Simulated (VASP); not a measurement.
## SiO2 (space group C222_1): computed properties

Calculation: r2SCAN meta-GGA, VASP's PBE PAW potentials (set 64) (plane waves; VASP).

| Quantity | Value |
|---|---|
| space group | C222_1 (20) |
| cell | a = 5.005 Å, b = 9.070 Å, c = 8.189 Å, α = β = γ = 90.00° |
| volume per atom | 15.49 Å^3/atom |
| band gap (over mesh and band path) | 6.13 eV |
| smallest direct gap (over mesh and band path) | 6.14 eV |
| band-edge character | indirect, Γ-Z at 0.75 to Γ |
| density | 2.15 g/cm³ |

Space group C222₁ (No. 20); a = 5.0050 Å, b = 9.0700 Å, c = 8.1889 Å, α = β = γ = 90.00°

```
atom  site  symmetry       x       y       z
----  ----  --------  ------  ------  ------
Si      8c         1  0.0922  0.6671  0.0626
O       8c         1  0.1173  0.2426  0.4515
O       4b       .2.  0.0000  0.6703  0.2500
O       4a       2..  0.6107  0.0000  0.0000
```
(The calculation used a cell of 12 atoms; values per cell refer to that cell.)

The path is coarsely sampled, so an indirect gap can come out somewhat too large.

The structure comes from a computed database's SiO2 entry (C222_1); how it stands against other phases isn't given here. It was relaxed first. Symmetry was kept, so distortions that lower it aren't found.
